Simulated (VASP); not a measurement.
OSZICAR of a VASP run on Au (fcc):

**OSZICAR**
```
       N       E                     dE             d eps       ncg     rms          rms(c)
DAV:   1     0.305528098991E+02    0.30553E+02   -0.50429E+03  2273   0.863E+02
DAV:   2    -0.325208330672E+01   -0.33805E+02   -0.31886E+02  1927   0.169E+02
DAV:   3    -0.347822921662E+01   -0.22615E+00   -0.22534E+00  2189   0.144E+01
DAV:   4    -0.347885260703E+01   -0.62339E-03   -0.62338E-03  2198   0.811E-01
DAV:   5    -0.347885657255E+01   -0.39655E-05   -0.39643E-05  2059   0.598E-02    0.856E+00
DAV:   6    -0.323402962394E+01    0.24483E+00   -0.80998E-01  1911   0.876E+00    0.550E+00
DAV:   7    -0.321643335669E+01    0.17596E-01   -0.72852E-02  2003   0.261E+00    0.266E+00
DAV:   8    -0.321442500680E+01    0.20083E-02   -0.14054E-03  1983   0.377E-01    0.224E-01
DAV:   9    -0.321441785310E+01    0.71537E-05   -0.54042E-06  2055   0.248E-02    0.176E-02
DAV:  10    -0.321442383030E+01   -0.59772E-05   -0.27286E-06  2106   0.211E-02    0.278E-03
DAV:  11    -0.321442383659E+01   -0.62952E-08   -0.41247E-08  2161   0.189E-03
   1 F= -.32144238E+01 E0= -.32146451E+01  d E =-.321442E+01
```

### Question
Which electronic solver shows in the log?

### Answer
It is blocked Davidson (ALGO = Normal, or the opening steps of other solvers). The INCAR had ALGO = Normal.

### Question
Can the final energy be trusted as converged?

### Answer
The calculation finished and met its thresholds. It stopped with EDIFF = 1E-8, NELM = 100, NSW = 30 and EDIFFG = -0.001 after 1 ionic step (PBE GGA, plane waves, VASP's PBE PAW potentials (set 64)).

The compound is Au in the fcc structure. This cell is one point of a volume scan, at 0.98 of the reference volume. The start is the result of an earlier pass.
